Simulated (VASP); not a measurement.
# Y5Sc3 (I4/mmm) in VASP: a series of runs

The runs below take Y5Sc3 through single point, with r2SCAN.

All numbers are computed with VASP 6.6.1; they aren't measurements. Logs are shortened: lines on timing, memory, paths and dates and some standing lists are left out, and cuts for length are marked.

## Step 1: The cell of the first run

Symmetry: I4/mmm, No. 139, tetragonal system. The conventional cell has a = 6.971 Å, b = 6.971 Å, c = 9.859 Å, α = 90.00°, β = 90.00°, γ = 90.00°. Sc (site symmetry mmm) has 2 Sc at 3.49 Å and 10 Y at 3.49 Å within 4.6 Å. Within 4.6 Å of Sc (site symmetry 4/mmm) lie 4 Sc at 3.49 Å and 8 Y at 3.49 Å. Within 4.6 Å of Y (site symmetry 2/m) lie 6 Sc at 3.49 Å and 6 Y at 3.49 Å. Within 4.6 Å of Y (site symmetry 4/mmm) lie 4 Sc at 3.49 Å and 8 Y at 3.49 Å.

## Step 2: Single point, r2SCAN

POSCAR reads:

```
Y5Sc3
1.0
    0.0000000000      4.9294313361      4.9294313361
    4.9294313361      0.0000000000      4.9294313361
    4.9294313361      4.9294313361      0.0000000000
Sc Y
3 5
Direct
    0.0000000000      0.0000000000      0.0000000000
    0.0000000000      0.0000000000      0.5000000000
    0.5000000000      0.5000000000      0.5000000000
    0.0000000000      0.5000000000      0.0000000000
    0.0000000000      0.5000000000      0.5000000000
    0.5000000000      0.0000000000      0.0000000000
    0.5000000000      0.0000000000      0.5000000000
    0.5000000000      0.5000000000      0.0000000000
```

INCAR.step1 reads:

```
  ALGO = Normal
  EDIFF = 1E-5
  ENCUT = 550
  GGA = PE
  GGA_COMPAT = False
  ISMEAR = -1
  LASPH = True
  LCHARG = False
  LREAL = False
  LWAVE = True
  NBANDS = 54
  NELM = 120
  PREC = Accurate
  SIGMA = 0.05
```

INCAR.step2 reads:

```
  ALGO = Normal
  EDIFF = 1E-6
  ENCUT = 550
  GGA_COMPAT = False
  ISIF = 2
  ISMEAR = -1
  ISTART = 1
  LASPH = True
  LCHARG = False
  LMIXTAU = True
  LREAL = False
  LWAVE = False
  METAGGA = R2SCAN
  NBANDS = 54
  NELM = 120
  PREC = Accurate
  SIGMA = 0.05
```

KPOINTS reads:

```
k-points
0
Gamma
  4 4 4
```

Potentials or basis: VASP PAW PBE potentials, release 64 (Sc_sv, Y_sv).

On the command line:

```sh
> cat potpaw_PBE.64/Sc_sv/POTCAR potpaw_PBE.64/Y_sv/POTCAR > POTCAR
> cp INCAR.step1 INCAR
> mpirun -np 1 vasp_std > vasp.out
> cp INCAR.step2 INCAR
> mpirun -np 1 vasp_std > vasp.out
```

OUTCAR:

```text
EDIFF = 1E-6
   ENCUT = 550
   ISIF = 2
   ISMEAR = -1
   ISTART = 1
   LASPH = True
   LREAL = False
   METAGGA = R2SCAN
   NELM = 120
   PREC = Accurate

 ion  position               nearest neighbor table
   1  0.000  0.000  0.000-   4 3.49   6 3.49   5 3.49   7 3.49   4 3.49   5 3.49   8 3.49   6 3.49
                             7 3.49   8 3.49
   2  0.000  0.000  0.500-   5 3.49   7 3.49   4 3.49   6 3.49   4 3.49   5 3.49   6 3.49   7 3.49

   3  0.500  0.500  0.500-   5 3.49   7 3.49   8 3.49   4 3.49   6 3.49   8 3.49   6 3.49   7 3.49
                             4 3.49   5 3.49
   4  0.000  0.500  0.000-   1 3.49   5 3.49   8 3.49   2 3.49   3 3.49   5 3.49   1 3.49   2 3.49
                             6 3.49   3 3.49   6 3.49   8 3.49
   5  0.000  0.500  0.500-   2 3.49   3 3.49   4 3.49   1 3.49   4 3.49   8 3.49   1 3.49   2 3.49
                             7 3.49   3 3.49   7 3.49   8 3.49
   6  0.500  0.000  0.000-   1 3.49   7 3.49   8 3.49   2 3.49   3 3.49   7 3.49   3 3.49   4 3.49
                             8 3.49   1 3.49   2 3.49   4 3.49
   7  0.500  0.000  0.500-   2 3.49   3 3.49   6 3.49   1 3.49   6 3.49   8 3.49   3 3.49   5 3.49
                             8 3.49   1 3.49   2 3.49   5 3.49
   8  0.500  0.500  0.000-   3 3.49   4 3.49   6 3.49   3 3.49   5 3.49   7 3.49   1 3.49   6 3.49
                             7 3.49   1 3.49   4 3.49   5 3.49

  LATTYP: Found a face centered cubic cell.
 ALAT       =     9.8588626722

  Lattice vectors:

 A1 = (   0.0000000000,   4.9294313361,   4.9294313361)
 A2 = (   4.9294313361,   0.0000000000,   4.9294313361)
 A3 = (   4.9294313361,   4.9294313361,   0.0000000000)

Analysis of symmetry for initial positions (statically):
=====================================================================
 Subroutine PRICEL returns:
 Original cell was already a primitive cell.

 Routine SETGRP: Setting up the symmetry group for a
 face centered cubic supercell.

 Subroutine GETGRP returns: Found 16 space group operations
 (whereof  8 operations were pure point group operations)
 out of a pool of 48 trial point group operations.

The static configuration has the point symmetry D_2h.
 The point group associated with its full space group is D_4h.

Analysis of symmetry for dynamics (positions and initial velocities):
=====================================================================
 Subroutine PRICEL returns:
 Original cell was already a primitive cell.

 Routine SETGRP: Setting up the symmetry group for a
 face centered cubic supercell.

 Subroutine GETGRP returns: Found 16 space group operations
 (whereof  8 operations were pure point group operations)
 out of a pool of 48 trial point group operations.

The dynamic configuration has the point symmetry D_2h.
 The point group associated with its full space group is D_4h.

 Subroutine INISYM returns: Found 16 space group operations
 (whereof  8 operations are pure point group operations),
 and found     1 'primitive' translations

----------------------------------------------------------------------------------------

                                     Primitive cell

  volume of cell :     239.5634

  direct lattice vectors                    reciprocal lattice vectors
     0.000000000  4.929431336  4.929431336    -0.101431578  0.101431578  0.101431578
     4.929431336  0.000000000  4.929431336     0.101431578 -0.101431578  0.101431578
     4.929431336  4.929431336  0.000000000     0.101431578  0.101431578 -0.101431578

  length of vectors
     6.971268650  6.971268650  6.971268650     0.175684647  0.175684647  0.175684647

  position of ions in fractional coordinates (direct lattice)
     0.000000000  0.000000000  0.000000000
     0.000000000  0.000000000  0.500000000
     0.500000000  0.500000000  0.500000000
     0.000000000  0.500000000  0.000000000
     0.000000000  0.500000000  0.500000000
     0.500000000  0.000000000  0.000000000
     0.500000000  0.000000000  0.500000000
     0.500000000  0.500000000  0.000000000

  ion indices of the primitive-cell ions
   primitive index   ion index
                 1           1
                 2           2
                 3           3
                 4           4
                 5           5
                 6           6
                 7           7
                 8           8

----------------------------------------------------------------------------------------

 KPOINTS: k-points

Automatic generation of k-mesh.
 Grid dimensions read from file:
 generate k-points for:    4    4    4

 Generating k-lattice:

  Cartesian coordinates                     Fractional coordinates (reciprocal lattice)
    -0.025357895  0.025357895  0.025357895     0.250000000  0.000000000  0.000000000
     0.025357895 -0.025357895  0.025357895     0.000000000  0.250000000  0.000000000
     0.025357895  0.025357895 -0.025357895     0.000000000  0.000000000  0.250000000

  Length of vectors
     0.043921162  0.043921162  0.043921162

  Shift w.r.t. Gamma in fractional coordinates (k-lattice)
     0.000000000  0.000000000  0.000000000

 Subroutine IBZKPT returns following result:
 ===========================================

 Found     13 irreducible k-points:

 Following reciprocal coordinates:
            Coordinates               Weight
  0.000000  0.000000  0.000000      1.000000
  0.250000  0.000000  0.000000      8.000000
  0.500000  0.000000  0.000000      4.000000
  0.250000  0.250000  0.000000      2.000000
  0.000000  0.250000  0.250000      4.000000
  0.500000  0.250000  0.000000      8.000000
  0.000000  0.500000  0.250000     16.000000
 -0.250000  0.250000  0.000000      4.000000
  0.000000 -0.250000  0.250000      8.000000
  0.500000  0.500000  0.000000      1.000000
  0.000000  0.500000  0.500000      2.000000
 -0.250000  0.500000  0.250000      4.000000
  0.250000 -0.250000  0.500000      2.000000
   k-points           NKPTS =     13   k-points in BZ     NKDIM =     13   number of bands    NBANDS=     54
   number of dos      NEDOS =    301   number of ions     NIONS =      8
   total plane-waves  NPLWV = 157464
   dimension x,y,z NGX =    54 NGY =   54 NGZ =   54
   dimension x,y,z NGXF=   108 NGYF=  108 NGZF=  108
   ions per type =               3   5
   NGX,Y,Z   is equivalent  to a cutoff of  12.88, 12.88, 12.88 a.u.
   NGXF,Y,Z  is equivalent  to a cutoff of  25.76, 25.76, 25.76 a.u.
 SYSTEM =  unknown system
   PREC   = accura    normal or accurate (medium, high low for compatibility)
   ISTART =      1    job   : 0-new  1-cont  2-samecut
   ICHARG =      0    charge: 1-file 2-atom 10-const
   ISPIN  =      1    spin polarized calculation?
   LNONCOLLINEAR =      F non collinear calculations
   LSORBIT =      F    spin-orbit coupling
   LASPH  =      T    aspherical Exc in radial PAW
   ENCUT  =  550.0 eV  40.42 Ry    6.36 a.u.  13.33 13.33 13.33*2*pi/ulx,y,z
   NELM   =    120;   NELMIN=  2; NELMDL=  0     # of ELM steps
   EDIFF  = 0.1E-05   stopping-criterion for ELM
   LREAL  =      F    real-space projection
   EDIFFG = 0.1E-04   stopping-criterion for IOM
   NSW    =      0    number of steps for IOM
   IBRION =     -1    ionic relax: 0-MD 1-quasi-New 2-CG
   NFREE  =      0    steps in history (QN), initial steepest desc. (CG)
   ISIF   =      2    stress and relaxation
   ISYM   =      2    0-nonsym 1-usesym 2-fastsym
   POTIM  = 0.5000    time-step for ionic-motion
   TEBEG  =    0.0;   TEEND  =   0.0 temperature during run
   PSTRESS=    0.0 pullay stress
   NELECT =      88.0000    total number of electrons
   NUPDOWN=      -1.0000    fix difference up-down
   EMIN   =  10.00;   EMAX   =-10.00  energy-range for DOS
   EFERMI =   0.00;   METHOD = LEGACY
   ISMEAR =    -1;   SIGMA  =   0.05  broadening in eV -4-tet -1-fermi 0-gaus
   EFERMI_NEDOS =   21; number of points for ismear=-14 and -15
   IALGO  =     38    algorithm
   IMIX   =      4    mixing-type and parameters
     AMIX     =   0.40;   BMIX     =  1.00
     AMIX_MAG =   1.60;   BMIX_MAG =  1.00
  volume/ion in A,a.u.               =      29.95       202.08
  Fermi-wavevector in a.u.,A,eV,Ry     =   1.172453  2.215616 18.703206  1.374647
  Thomas-Fermi vector in A             =   2.308882
   LORBIT       =      0    0 simple, 1 ext, 2 COOP (PROOUT), +10 PAW based schemes
   METAGGA = R2SCAN    functional components
   LHFCALC =     F    Hartree Fock is set to
   AEXX    =    0.0000 exact exchange contribution
   IVDW    =     0    specifies the selected vdW correction
   LEPSILON=     F    determine dielectric tensor
   LRPA    =     F    only Hartree local field effects (RPA)
 non-spin polarized calculation
  energy-cutoff  :      550.00
  volume of cell :      239.56
 maximum number of plane-waves:      7060
 NGX is ok and might be reduce to    54
   NGX = 27   NGY = 27   NGZ = 27

 number of electron      87.9999997 magnetization

 Free energy of the ion-electron system (eV)
  ---------------------------------------------------
  ext. energy  EPLUGINS =         0.00000000
  ---------------------------------------------------
  free energy    TOTEN  =      -134.81892541 eV

  energy without entropy =     -134.68136099  energy(sigma->0) =     -134.75014320

 E-fermi :   3.2639     XC(G=0): -10.2225

 val. band max:        3.2613137737   @ k =  -0.2500   0.5000   0.2500
 cond. band min:       3.2673711819   @ k =   0.2500   0.0000   0.0000
 fundamental gap:      0.0060574081
 Fermi energy:         3.2639139900

 k-point     1 :       0.0000    0.0000    0.0000
  band No.  band energies     occupation
      1     -48.6777      2.00000
      2     -48.6215      2.00000
      3     -48.6210      2.00000
      4     -40.7528      2.00000
      5     -40.7074      2.00000
      6     -40.7074      2.00000
[... 46 lines left out ...]
     53       5.0296      0.00000
     54       5.0657      0.00000
[... 682 lines left out ...]
     53       4.6652      0.00000
     54       4.6724      0.00000

------------------------ aborting loop because EDIFF is reached ----------------------------------------

  FORCE on cell =-STRESS in cart. coord.  units (eV):
  Direction    XX          YY          ZZ          XY          YZ          ZX
  --------------------------------------------------------------------------------------
  -------------------------------------------------------------------------------------
  Total        0.3025518      0.3025518     -0.1609112      0.0000000      0.0000000      0.0000000
  in kB        2.0234381      2.0234381     -1.0761592      0.0000000      0.0000000      0.0000000
  external PRESSURE =       0.9902390 kB  Pullay stress =       0.0000000 kB

 VOLUME and BASIS-vectors are now :
 -----------------------------------------------------------------------------
  energy-cutoff  :      550.00
  volume of cell :      239.56
      direct lattice vectors                 reciprocal lattice vectors
     0.000000000  4.929431336  4.929431336    -0.101431578  0.101431578  0.101431578
     4.929431336  0.000000000  4.929431336     0.101431578 -0.101431578  0.101431578
     4.929431336  4.929431336  0.000000000     0.101431578  0.101431578 -0.101431578

 POSITION                                       TOTAL-FORCE (eV/Angst)
 -----------------------------------------------------------------------------------
      0.00000      0.00000      0.00000        -0.000000      0.000000      0.000000
      2.46472      2.46472      0.00000         0.000000      0.000000      0.000000
      4.92943      4.92943      4.92943         0.000000     -0.000000      0.000000
      2.46472      0.00000      2.46472         0.000000      0.000000      0.000000
      4.92943      2.46472      2.46472        -0.000000     -0.000000      0.000000
      0.00000      2.46472      2.46472        -0.000000     -0.000000      0.000000
      2.46472      4.92943      2.46472         0.000000      0.000000      0.000000
      2.46472      2.46472      4.92943        -0.000000      0.000000     -0.000000
 -----------------------------------------------------------------------------------
    total drift:                               -0.000000      0.000000     -0.000000

  FREE ENERGIE OF THE ION-ELECTRON SYSTEM (eV)
  ---------------------------------------------------
  free  energy   TOTEN  =      -134.8189254122 eV

  energy  without entropy=     -134.6813609883  energy(sigma->0) =     -134.75014320
```

Run time: 9.1 min. Hardware: 1 thread of Intel Xeon 6975P-C (Granite Rapids), shared host; peak memory 0.51 GiB.

Results:

```yaml
Free_energy: -134.8189 eV
Pressure: 0.1 GPa
Band_gap_on_the_k_mesh: zero (bands 44 and 45 overlap by 0.53 eV)
```

Caveat: the PAW data sets were made with another functional, which shifts forces and pressure a little.

[end of part 1 of 2]
